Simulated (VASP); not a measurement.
# VCr (Fd-3m) in VASP: further runs

The runs below take VCr through single point, with r2SCAN.

Everything below comes from runs of VASP 6.6.1. Logs are shortened: lines on timing, memory, paths and dates and some standing lists are left out, and cuts for length are marked.

**1. The cell of the first run**

Symmetry: Fd-3m, No. 227, cubic system. The conventional cell has a = 5.873 Å, b = 5.873 Å, c = 5.873 Å, α = 90.00°, β = 90.00°, γ = 90.00°. Within 3.4 Å of V (site symmetry -43m) lie 4 V at 2.54 Å and 10 Cr at 2.54 to 2.94 Å. Within 3.4 Å of Cr (site symmetry -43m) lie 10 V at 2.54 to 2.94 Å and 4 Cr at 2.54 Å.

**2. Single point, r2SCAN, collinear spin, ferromagnetic start**

Contents of POSCAR:

```
VCr
1.0
    0.0000000000      2.9365890107      2.9365890107
    2.9365890107      0.0000000000      2.9365890107
    2.9365890107      2.9365890107      0.0000000000
V Cr
2 2
Direct
    0.5000000000      0.5000000000      0.5000000000
    0.7500000000      0.7500000000      0.7500000000
    0.0000000000      0.0000000000      0.0000000000
    0.2500000000      0.2500000000      0.2500000000
```

Contents of INCAR.step1:

```
SYSTEM = VCr
PREC     = Accurate       ! precision mode
ENCUT    = 550            ! plane-wave cutoff, eV
ISMEAR   = 0              ! smearing method
SIGMA    = 0.1            ! smearing width, eV
LREAL    = .False.        ! projectors in reciprocal space
LASPH    = .True.         ! aspherical terms in the spheres
NELM     = 200            ! most SCF steps
ISPIN    = 2              ! spin polarisation
MAGMOM   = 2 2 3 3        ! initial moments
LMAXMIX  = 4              ! l up to which the mixer works
NBANDS   = 37             ! bands
GGA      = PE             ! functional
ALGO     = Normal         ! electronic algorithm
EDIFF    = 1E-5           ! SCF threshold, eV
LWAVE    = .True.         ! write WAVECAR
LCHARG   = .False.        ! write CHGCAR
GGA_COMPAT= .False.
```

Contents of INCAR.step2:

```
SYSTEM = VCr
PREC     = Accurate       ! precision mode
ENCUT    = 550            ! plane-wave cutoff, eV
EDIFF    = 1E-6           ! SCF threshold, eV
ISMEAR   = 0              ! smearing method
SIGMA    = 0.1            ! smearing width, eV
LREAL    = .False.        ! projectors in reciprocal space
LASPH    = .True.         ! aspherical terms in the spheres
NELM     = 200            ! most SCF steps
ALGO     = Normal         ! electronic algorithm
ISIF     = 2              ! what is computed and relaxed
LWAVE    = .False.        ! write WAVECAR
LCHARG   = .True.         ! write CHGCAR
ISPIN    = 2              ! spin polarisation
MAGMOM   = 2 2 3 3        ! initial moments
LORBIT   = 11             ! projections on sites
LMAXMIX  = 4              ! l up to which the mixer works
METAGGA  = R2SCAN         ! meta-GGA
LMIXTAU  = .True.       
LELF     = .True.         ! ELF
LVHAR    = .True.       
NBANDS   = 37             ! bands
ISTART   = 1            
GGA_COMPAT= .False.
```

Contents of KPOINTS:

```
Automatic mesh
0
Gamma
  6 6 6
  0 0 0
```

Potentials or basis: VASP PAW PBE potentials, release 64 (V_sv, Cr_pv).

Run with:

```bash
$ cat potpaw_PBE.64/V_sv/POTCAR potpaw_PBE.64/Cr_pv/POTCAR > POTCAR
$ cp INCAR.step1 INCAR
$ mpirun -np 1 vasp_std > vasp.out
$ cp INCAR.step2 INCAR
$ mpirun -np 1 vasp_std > vasp.out
```

OUTCAR:

```text
SYSTEM = VCr
   PREC = Accurate
   ENCUT = 550
   EDIFF = 1E-6
   ISMEAR = 0
   LREAL = .False.
   LASPH = .True.
   NELM = 200
   ISIF = 2
   ISPIN = 2
   LORBIT = 11
   METAGGA = R2SCAN
   ISTART = 1

 ion  position               nearest neighbor table
   1  0.500  0.500  0.500-   4 2.54   4 2.54   4 2.54   2 2.54   4 2.54   2 2.54   2 2.54   2 2.54
                             3 2.94   3 2.94   3 2.94   3 2.94   3 2.94   3 2.94
   2  0.750  0.750  0.750-   1 2.54   1 2.54   1 2.54   1 2.54   3 2.54   3 2.54   3 2.54   3 2.54
                             4 2.94   4 2.94   4 2.94   4 2.94   4 2.94   4 2.94
   3  0.000  0.000  0.000-   2 2.54   2 2.54   2 2.54   2 2.54   4 2.54   4 2.54   4 2.54   4 2.54
                             1 2.94   1 2.94   1 2.94   1 2.94   1 2.94   1 2.94
   4  0.250  0.250  0.250-   3 2.54   3 2.54   3 2.54   1 2.54   3 2.54   1 2.54   1 2.54   1 2.54
                             2 2.94   2 2.94   2 2.94   2 2.94   2 2.94   2 2.94

  LATTYP: Found a face centered cubic cell.
 ALAT       =     5.8731780214

  Lattice vectors:

 A1 = (   0.0000000000,   2.9365890107,   2.9365890107)
 A2 = (   2.9365890107,   0.0000000000,   2.9365890107)
 A3 = (   2.9365890107,   2.9365890107,   0.0000000000)

Analysis of symmetry for initial positions (statically):
=====================================================================
 Subroutine PRICEL returns:
 Original cell was already a primitive cell.

 Routine SETGRP: Setting up the symmetry group for a
 face centered cubic supercell.

 Subroutine GETGRP returns: Found 48 space group operations
 (whereof 24 operations were pure point group operations)
 out of a pool of 48 trial point group operations.

The static configuration has the point symmetry T_d .
 The point group associated with its full space group is O_h .

Analysis of symmetry for dynamics (positions and initial velocities):
=====================================================================
 Subroutine PRICEL returns:
 Original cell was already a primitive cell.

 Routine SETGRP: Setting up the symmetry group for a
 face centered cubic supercell.

 Subroutine GETGRP returns: Found 48 space group operations
 (whereof 24 operations were pure point group operations)
 out of a pool of 48 trial point group operations.

The dynamic configuration has the point symmetry T_d .
 The point group associated with its full space group is O_h .

Analysis of structural, dynamic, and magnetic symmetry:
=====================================================================
 Subroutine PRICEL returns:
 Original cell was already a primitive cell.

 Routine SETGRP: Setting up the symmetry group for a
 face centered cubic supercell.

 Subroutine GETGRP returns: Found 48 space group operations
 (whereof 24 operations were pure point group operations)
 out of a pool of 48 trial point group operations.

The overall configuration has the point symmetry T_d .
 The point group associated with its full space group is O_h .

 Subroutine INISYM returns: Found 48 space group operations
 (whereof 24 operations are pure point group operations),
 and found     1 'primitive' translations

----------------------------------------------------------------------------------------

                                     Primitive cell

  volume of cell :      50.6477

  direct lattice vectors                    reciprocal lattice vectors
     0.000000000  2.936589011  2.936589011    -0.170265569  0.170265569  0.170265569
     2.936589011  0.000000000  2.936589011     0.170265569 -0.170265569  0.170265569
     2.936589011  2.936589011  0.000000000     0.170265569  0.170265569 -0.170265569

  length of vectors
     4.152964006  4.152964006  4.152964006     0.294908617  0.294908617  0.294908617

  position of ions in fractional coordinates (direct lattice)
     0.500000000  0.500000000  0.500000000
     0.750000000  0.750000000  0.750000000
     0.000000000  0.000000000  0.000000000
     0.250000000  0.250000000  0.250000000

  ion indices of the primitive-cell ions
   primitive index   ion index
                 1           1
                 2           2
                 3           3
                 4           4

----------------------------------------------------------------------------------------

 KPOINTS: Automatic mesh
[... 27 lines left out ...]
  0.333333  0.000000  0.000000      8.000000
  0.500000  0.000000  0.000000      4.000000
  0.166667  0.166667  0.000000      6.000000
  0.333333  0.166667  0.000000     24.000000
[... 8 lines left out ...]
 -0.333333  0.333333  0.166667     24.000000
 -0.333333  0.500000  0.166667     12.000000
   k-points           NKPTS =     16   k-points in BZ     NKDIM =     16   number of bands    NBANDS=     37
   number of dos      NEDOS =    301   number of ions     NIONS =      4
   total plane-waves  NPLWV =  32768
   dimension x,y,z NGX =    32 NGY =   32 NGZ =   32
   dimension x,y,z NGXF=    64 NGYF=   64 NGZF=   64
   ions per type =               2   2
   NGX,Y,Z   is equivalent  to a cutoff of  12.81, 12.81, 12.81 a.u.
   NGXF,Y,Z  is equivalent  to a cutoff of  25.62, 25.62, 25.62 a.u.
 SYSTEM =  VCr
   PREC   = accura    normal or accurate (medium, high low for compatibility)
   ISTART =      1    job   : 0-new  1-cont  2-samecut
   ICHARG =      0    charge: 1-file 2-atom 10-const
   ISPIN  =      2    spin polarized calculation?
   LNONCOLLINEAR =      F non collinear calculations
   LSORBIT =      F    spin-orbit coupling
   LASPH  =      T    aspherical Exc in radial PAW
   ENCUT  =  550.0 eV  40.42 Ry    6.36 a.u.   7.94  7.94  7.94*2*pi/ulx,y,z
   NELM   =    200;   NELMIN=  2; NELMDL=  0     # of ELM steps
   EDIFF  = 0.1E-05   stopping-criterion for ELM
   LREAL  =      F    real-space projection
   EDIFFG = 0.1E-04   stopping-criterion for IOM
   NSW    =      0    number of steps for IOM
   IBRION =     -1    ionic relax: 0-MD 1-quasi-New 2-CG
   NFREE  =      0    steps in history (QN), initial steepest desc. (CG)
   ISIF   =      2    stress and relaxation
   ISYM   =      2    0-nonsym 1-usesym 2-fastsym
   POTIM  = 0.5000    time-step for ionic-motion
   TEBEG  =    0.0;   TEEND  =   0.0 temperature during run
   PSTRESS=    0.0 pullay stress
   NELECT =      50.0000    total number of electrons
   NUPDOWN=      -1.0000    fix difference up-down
   EMIN   =  10.00;   EMAX   =-10.00  energy-range for DOS
   EFERMI =   0.00;   METHOD = LEGACY
   ISMEAR =     0;   SIGMA  =   0.10  broadening in eV -4-tet -1-fermi 0-gaus
   EFERMI_NEDOS =   21; number of points for ismear=-14 and -15
   IALGO  =     38    algorithm
   IMIX   =      4    mixing-type and parameters
     AMIX     =   0.40;   BMIX     =  1.00
     AMIX_MAG =   1.60;   BMIX_MAG =  1.00
  volume/ion in A,a.u.               =      12.66        85.45
  Fermi-wavevector in a.u.,A,eV,Ry     =   1.630090  3.080424 36.153325  2.657194
  Thomas-Fermi vector in A             =   2.722449
   LORBIT       =     11    0 simple, 1 ext, 2 COOP (PROOUT), +10 PAW based schemes
   METAGGA = R2SCAN    functional components
   LHFCALC =     F    Hartree Fock is set to
   AEXX    =    0.0000 exact exchange contribution
   IVDW    =     0    specifies the selected vdW correction
   LEPSILON=     F    determine dielectric tensor
   LRPA    =     F    only Hartree local field effects (RPA)
 spin polarized calculation
 Gauss-broadening in eV      SIGMA  =   0.10
  energy-cutoff  :      550.00
  volume of cell :       50.65
 maximum number of plane-waves:      1524
   NGX = 15   NGY = 15   NGZ = 15

 number of electron      49.9999969 magnetization       0.0000004

 number of electron      49.9999969 magnetization      -0.0000056

 Free energy of the ion-electron system (eV)
  ---------------------------------------------------
  ext. energy  EPLUGINS =         0.00000000
  ---------------------------------------------------
  free energy    TOTEN  =       -58.03069766 eV

  energy without entropy =      -58.01150847  energy(sigma->0) =      -58.02110306

 E-fermi :   9.9005     XC(G=0): -14.4145

 val. band max:        9.8579940184   @ k =  -0.3333   0.1667   0.0000
 cond. band min:       9.9152191912   @ k =  -0.3333   0.5000   0.1667
 fundamental gap:      0.0572251729
 Fermi energy:         9.9004672325

 spin component 1

 k-point     1 :       0.0000    0.0000    0.0000
  band No.  band energies     occupation
      1     -56.3592      1.00000
      2     -56.1410      1.00000
      3     -34.4668      1.00000
      4     -34.4668      1.00000
      5     -34.4668      1.00000
      6     -34.2239      1.00000
[... 629 lines left out ...]
     36      13.3275      0.00000
     37      13.4373      0.00000
 Fermi energy:         9.9004672325

 spin component 2

 k-point     1 :       0.0000    0.0000    0.0000
  band No.  band energies     occupation
      1     -56.3593      1.00000
      2     -56.1410      1.00000
      3     -34.4668      1.00000
      4     -34.4668      1.00000
      5     -34.4668      1.00000
      6     -34.2239      1.00000
[... 629 lines left out ...]
     36      13.3275      0.00000
     37      13.4372      0.00000

------------------------ aborting loop because EDIFF is reached ----------------------------------------

  FORCE on cell =-STRESS in cart. coord.  units (eV):
  Direction    XX          YY          ZZ          XY          YZ          ZX
  --------------------------------------------------------------------------------------
  -------------------------------------------------------------------------------------
  Total       -2.7449114     -2.7449114     -2.7449114      0.0000000     -0.0000000     -0.0000000
  in kB      -86.8319200    -86.8319200    -86.8319200      0.0000000     -0.0000000     -0.0000000
  external PRESSURE =     -86.8319200 kB  Pullay stress =       0.0000000 kB

 VOLUME and BASIS-vectors are now :
 -----------------------------------------------------------------------------
  energy-cutoff  :      550.00
  volume of cell :       50.65
      direct lattice vectors                 reciprocal lattice vectors
     0.000000000  2.936589011  2.936589011    -0.170265569  0.170265569  0.170265569
     2.936589011  0.000000000  2.936589011     0.170265569 -0.170265569  0.170265569
     2.936589011  2.936589011  0.000000000     0.170265569  0.170265569 -0.170265569

 POSITION                                       TOTAL-FORCE (eV/Angst)
 -----------------------------------------------------------------------------------
      2.93659      2.93659      2.93659         0.000000      0.000000      0.000000
      4.40488      4.40488      4.40488        -0.000000     -0.000000     -0.000000
      0.00000      0.00000      0.00000         0.000000      0.000000      0.000000
      1.46829      1.46829      1.46829        -0.000000     -0.000000     -0.000000
 -----------------------------------------------------------------------------------
    total drift:                                0.000000     -0.000000      0.000000

  FREE ENERGIE OF THE ION-ELECTRON SYSTEM (eV)
  ---------------------------------------------------
  free  energy   TOTEN  =       -58.0306976595 eV

  energy  without entropy=      -58.0115084694  energy(sigma->0) =      -58.02110306

 total charge

# of ion       s       p       d       tot
------------------------------------------
    1        2.340   6.245   3.084  11.669
    2        2.340   6.245   3.084  11.669
    3        0.690   6.366   4.134  11.189
    4        0.690   6.366   4.134  11.189
--------------------------------------------------
tot          6.060  25.222  14.434  45.716

 magnetization (x)

# of ion       s       p       d       tot
------------------------------------------
    1       -0.000  -0.000  -0.000  -0.000
    2       -0.000  -0.000  -0.000  -0.000
    3        0.000   0.000   0.000   0.000
    4        0.000   0.000   0.000   0.000
--------------------------------------------------
tot          0.000   0.000  -0.000  -0.000
```

Run time: 3.5 min. Hardware: 1 thread of Intel Xeon 8259CL, shared host; peak memory 0.24 GiB.

Results:

```
Free energy                                           : -58.0307 eV
Pressure                                              : -8.7 GPa
Band gap on the k mesh                                : zero (filled and empty bands overlap)
Net moment                                            : 0.00 μB per cell
Valence electrons inside the program's atomic spheres : V 11.67; Cr 11.19
```

Levels at points of the mesh, in eV from the Fermi level:
Spin up:
```
           k point  band 22  band 23  band 24  band 25  band 26  band 27  band 28  band 29
(0.00, 0.00, 0.00)    -1.64    -1.64     0.03     0.03     0.03     1.86     1.86     2.66
(0.50, 0.00, 0.00)    -1.37    -1.37    -1.07    -1.04    -1.04     1.85     1.85     2.09
(0.50, 0.50, 0.00)    -0.89     0.37     0.37     0.48     0.48     1.42     1.42     1.44
```
Spin down:
| k point | band 21 | band 22 | band 23 | band 24 | band 25 | band 26 | band 27 | band 28 | band 29 | band 30 |
| --- | --- | --- | --- | --- | --- | --- | --- | --- | --- | --- |
| (0.00, 0.00, 0.00) | -1.64 | -1.64 | -1.64 | 0.03 | 0.03 | 0.03 | 1.86 | 1.86 | 2.66 | 2.66 |
| (0.50, 0.00, 0.00) | -1.47 | -1.37 | -1.37 | -1.07 | -1.04 | -1.04 | 1.85 | 1.85 | 2.09 | 2.09 |
| (0.50, 0.50, 0.00) | -0.89 | -0.89 | 0.37 | 0.37 | 0.48 | 0.48 | 1.42 | 1.42 | 1.44 | 1.44 |

Caveat: the cell stands under tension; the moments typed at the start vanished in this run; the PAW data sets were made with another functional, which shifts forces and pressure a little.

**3. Single point, r2SCAN**

This run uses another cell than the first one, of 12.14 Å³/atom.

Contents of POSCAR:

```
VCr
1.0
    0.0000000000      2.8955056194      2.8955056194
    2.8955056194      0.0000000000      2.8955056194
    2.8955056194      2.8955056194      0.0000000000
V Cr
2 2
Direct
    0.0000000000      0.0000000000      0.0000000000
    0.2500000000      0.2500000000      0.2500000000
    0.5000000000      0.5000000000      0.5000000000
    0.7500000000      0.7500000000      0.7500000000
```

Contents of INCAR.step1:

```
SYSTEM = VCr
PREC = Accurate
ENCUT = 550
ISMEAR = 0
SIGMA = 0.1
LREAL = .False.
LASPH = .True.
NELM = 120
NBANDS = 33
GGA = PE
ALGO = Normal
EDIFF = 1E-5
LWAVE = .True.
LCHARG = .False.
GGA_COMPAT = .False.
```

Contents of INCAR.step2:

```
SYSTEM = VCr
PREC = Accurate
ENCUT = 550
EDIFF = 1E-6
ISMEAR = 0
SIGMA = 0.1
LREAL = .False.
LASPH = .True.
NELM = 120
ALGO = Normal
ISIF = 2
LWAVE = .False.
LCHARG = .False.
METAGGA = R2SCAN
LMIXTAU = .True.
NBANDS = 33
ISTART = 1
GGA_COMPAT = .False.
```

Contents of KPOINTS:

```
Automatic mesh
0
Gamma
  14 14 14
  0 0 0
```

Potentials or basis: VASP PAW PBE potentials, release 64 (V_sv, Cr_pv).

Run with:

```bash
$ cat potpaw_PBE.64/V_sv/POTCAR potpaw_PBE.64/Cr_pv/POTCAR > POTCAR
$ cp INCAR.step1 INCAR
$ mpirun -np 1 vasp_std > vasp.out
$ cp INCAR.step2 INCAR
$ mpirun -np 1 vasp_std > vasp.out
```

It took 7.6 min on 1 thread of Intel Xeon 8259CL, shared host; peak memory 0.29 GiB.

It converged, with:

| Item | Value |
| --- | --- |
| Free energy | -58.0683 eV |
| Pressure | 0.8 GPa |
| Band gap on the k mesh | zero (bands 25 and 26 overlap by 1.94 eV) |

Levels at points of the mesh, in eV from the Fermi level:
| k point | band 22 | band 23 | band 24 | band 25 | band 26 | band 27 | band 28 | band 29 |
| --- | --- | --- | --- | --- | --- | --- | --- | --- |
| (0.00, 0.00, 0.00) | -1.66 | -1.66 | 0.05 | 0.05 | 0.05 | 1.97 | 1.97 | 2.81 |
| (0.50, 0.00, 0.00) | -1.42 | -1.42 | -1.10 | -1.08 | -1.08 | 1.96 | 1.96 | 2.24 |
| (0.50, 0.50, 0.00) | -0.97 | 0.42 | 0.42 | 0.53 | 0.53 | 1.55 | 1.55 | 1.61 |

Caveat: the PAW data sets were made with another functional, which shifts forces and pressure a little; the run has no spin polarisation. Spin polarisation is off, so any magnetic state and its effect on volume and gap are missing.

The gap in the log of VASP goes by the Fermi energy; the results here count the filled bands.